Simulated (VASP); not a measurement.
Input:

```yaml
crystal:
  lattice:
    - [0.00000, 2.83935, 2.83935]
    - [2.83935, 0.00000, 2.83935]
    - [2.83935, 2.83935, 0.00000]
  atoms:
    - { symbol: Eu, position: [0.00000, 0.00000, 0.00000] }
    - { symbol: S, position: [0.50000, 0.50000, 0.50000] }
```

Computed with vdW-DF-cx, VASP's PBE PAW potentials (set 64) (plane waves; VASP). Settings: 520 eV cut-off, 8×8×8 Γ-centred mesh, Gaussian smearing of 0.050 eV, potentials Eu_2 S.

The 4f electrons are frozen in the core of the lanthanide potential, so 4f levels, which can set the real gap, and their magnetism are missing.

Task: Give the stress tensor in GPa (positive for a compressed cell).

Result: 
```
4.56  0.00  0.00
0.00  4.56  0.00
0.00  0.00  4.56
```
The pressure is its mean diagonal, 4.56 GPa.

The compound is EuS in the rock salt structure. This cell is one point of a volume scan, at 0.94 of the reference volume.
